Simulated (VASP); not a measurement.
All values below come from optB86b-vdW, VASP's PBE PAW potentials (set 64) (plane waves; VASP).

VASP input:

**INCAR**
```
! general
SYSTEM  =P
PREC    =Accurate
ENCUT   =520   ! plane-wave cut-off (eV)
LREAL   =.FALSE.   ! projection in real space or not
LASPH   =.TRUE.   ! aspherical one-centre terms
ICHARG  =11

! electronic loop
EDIFF   =1E-7   ! SCF stop (eV)
NELM    =100   ! most electronic steps
ALGO    =Normal   ! blocked Davidson

! smearing
ISMEAR  =0
SIGMA   =0.05   ! width (eV)

! functional
GGA     =MK
LUSE_VDW=.TRUE.
AGGAC   =0.0
PARAM1  =0.1234
PARAM2  =1.0

! output
LWAVE   =.FALSE.
LCHARG  =.FALSE.
LORBIT  =11   ! lm-projected
```

File KPOINTS:
```
k-points along high-symmetry lines
8
Line-mode
Reciprocal
  0.000000   0.000000   0.000000 ! GAMMA
 -0.500000   0.500000   0.000000 ! Y

 -0.500000   0.500000   0.000000 ! Y
 -0.274939   0.725061   0.000000 ! C_0

  0.274939   0.274939   0.000000 ! SIGMA_0
  0.000000   0.000000   0.000000 ! GAMMA

  0.000000   0.000000   0.000000 ! GAMMA
  0.000000   0.000000   0.500000 ! Z

  0.000000   0.000000   0.500000 ! Z
  0.274939   0.274939   0.500000 ! A_0

 -0.274939   0.725061   0.500000 ! E_0
 -0.500000   0.500000   0.500000 ! T

 -0.500000   0.500000   0.500000 ! T
 -0.500000   0.500000   0.000000 ! Y

  0.000000   0.000000   0.000000 ! GAMMA
  0.000000   0.500000   0.000000 ! S

  0.000000   0.500000   0.000000 ! S
  0.000000   0.500000   0.500000 ! R

  0.000000   0.500000   0.500000 ! R
  0.000000   0.000000   0.500000 ! Z

  0.000000   0.000000   0.500000 ! Z
 -0.500000   0.500000   0.500000 ! T
```

File POSCAR:
```
P
1.0
  1.6635067827  -5.2455457754   0.0000000000
  1.6635067827   5.2455457754   0.0000000000
  0.0000000000   0.0000000000   4.3500441511
P
4
Cart
  1.6635067827   4.1637621996   4.0103987625
  1.6635067827   1.0817835758   1.8353766870
  1.6635067827  -1.0817835758   2.5146674641
  1.6635067827  -4.1637621996   0.3396453886
```

POTCAR, in this order: P (PBE.64 set). Program: vasp_std. Read from the step before: CHGCAR.

Output of the run:

OSZICAR:
```
       N       E                     dE             d eps       ncg     rms          rms(c)
DAV:   1     0.718291560408E+02    0.71829E+02   -0.84220E+03  2464   0.121E+03
DAV:   2    -0.999166200860E+01   -0.81821E+02   -0.79146E+02  3254   0.176E+02
DAV:   3    -0.142625288916E+02   -0.42709E+01   -0.42460E+01  3378   0.424E+01
DAV:   4    -0.143285226373E+02   -0.65994E-01   -0.65900E-01  3120   0.588E+00
DAV:   5    -0.143298274725E+02   -0.13048E-02   -0.13046E-02  3394   0.759E-01
DAV:   6    -0.143298634406E+02   -0.35968E-04   -0.35967E-04  3192   0.118E-01
DAV:   7    -0.143298645168E+02   -0.10761E-05   -0.10762E-05  3462   0.178E-02
DAV:   8    -0.143298645526E+02   -0.35799E-07   -0.35572E-07  2708   0.298E-03
   1 F= -.14329865E+02 E0= -.14329588E+02  d E =-.553687E-03
```

### OUTCAR
```
 val. band max:        6.5922137930   @ k =  -0.4357   0.5643   0.0000

 cond. band min:       6.6352178925   @ k =  -0.4286   0.4286   0.0000



 k-point     1 :       0.0000    0.0000    0.0000
  band No.  band energies     occupation
      1      -9.1159      2.00000
      2      -6.1029      2.00000
      3      -2.8012      2.00000
      4      -0.3499      2.00000
      5       1.6839      2.00000
      6       1.9094      2.00000
      7       2.6395      2.00000
      8       3.7162      2.00000
      9       4.0497      2.00000
     10       5.2058      2.00000
     11       7.3759      0.00000
     12       7.8337      0.00000
     13       8.5402      0.00000
     14       9.6867      0.00000

 k-point     2 :      -0.0714    0.0714    0.0000
  band No.  band energies     occupation
      1      -9.1051      2.00000
      2      -6.1338      2.00000
      3      -2.7946      2.00000
      4      -0.3126      2.00000
      5       1.6948      2.00000
      6       1.8581      2.00000
      7       2.6276      2.00000
      8       3.7036      2.00000
      9       4.0681      2.00000
     10       5.2883      2.00000
     11       7.4172      0.00000
     12       7.7958      0.00000
     13       8.5773      0.00000
     14       9.6743      0.00000

 k-point     3 :      -0.1429    0.1429    0.0000
  band No.  band energies     occupation
      1      -9.0740      2.00000
      2      -6.2200      2.00000
      3      -2.7757      2.00000
      4      -0.2063      2.00000
      5       1.7099      2.00000
      6       1.7235      2.00000
      7       2.5958      2.00000
      8       3.6961      2.00000
      9       4.1184      2.00000
     10       5.5143      2.00000
     11       7.5048      0.00000
     12       7.7061      0.00000
     13       8.6637      0.00000
     14       9.6406      0.00000

 k-point     4 :      -0.2143    0.2143    0.0000
  band No.  band energies     occupation
      1      -9.0267      2.00000
...
```

The density is held fixed in this step, so its total energy and stress have no physical meaning.

The compound is P in the black structure. It was relaxed first. The two band-edge lines in OUTCAR don't show a gap: they sort levels by occupation, and here band 11 dips to 6.592 eV while band 10 rises to 6.635 eV elsewhere on the path. The bands overlap, so this level makes black phosphorus a semimetal, though the real crystal is a narrow-gap semiconductor.
